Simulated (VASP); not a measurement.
Input:

```
K
1.0
   -1.70892     1.70892     1.70892
    1.70892    -1.70892     1.70892
    1.70892     1.70892    -1.70892
K
1
Direct
  0.00000   0.00000   0.00000
```

All values below come from LDA (Ceperley-Alder, Perdew-Zunger), VASP's LDA PAW potentials (set 64) (plane waves; VASP). Settings: 500 eV cut-off, 15×15×15 Γ-centred mesh, first-order Methfessel-Paxton smearing of 0.10 eV, potentials K_sv.

Energy and stress use the plane-wave basis of the starting cell.

**Question.** The ions, cell shape and volume at an external pressure of 45.0 GPa are relaxed. What does this cell relax into?

**Answer.** 
```
K
1.0
   -1.55271     1.55271     1.55271
    1.55271    -1.55271     1.55271
    1.55271     1.55271    -1.55271
K
1
Direct
  0.00000   0.00000   0.00000
```
Space group Im-3m (229), at a tolerance of 0.03 Å.

**Question.** How do energy and volume change from the first to the last step?

**Answer.** The energy (σ→0) changes by +1149.5 meV/atom and the volume by -25.0 %, in 6 ionic steps.

```json
[
 {"step": "1", "E(σ→0) (eV)": "0.9454", "max force (eV/Å)": "0.000", "pressure (GPa)": "30.00", "volume (Å³)": "19.96"},
 {"step": "2", "E(σ→0) (eV)": "2.0777", "max force (eV/Å)": "0.000", "pressure (GPa)": "44.31", "volume (Å³)": "15.04"},
 {"step": "3", "E(σ→0) (eV)": "2.1294", "max force (eV/Å)": "0.000", "pressure (GPa)": "46.29", "volume (Å³)": "14.85"},
 {"step": "4", "E(σ→0) (eV)": "2.1027", "max force (eV/Å)": "0.000", "pressure (GPa)": "45.29", "volume (Å³)": "14.95"},
 {"step": "5", "E(σ→0) (eV)": "2.0864", "max force (eV/Å)": "0.000", "pressure (GPa)": "44.65", "volume (Å³)": "15.00"},
 {"step": "6", "E(σ→0) (eV)": "2.0949", "max force (eV/Å)": "0.000", "pressure (GPa)": "45.00", "volume (Å³)": "14.97"}
]
```

The element is K, held in the bcc structure. At this pressure that phase is hypothetical: real potassium leaves bcc for other structures at much lower pressure. This run relaxes it under an external pressure of 45 GPa. Symmetry was kept, so distortions that lower it aren't found.
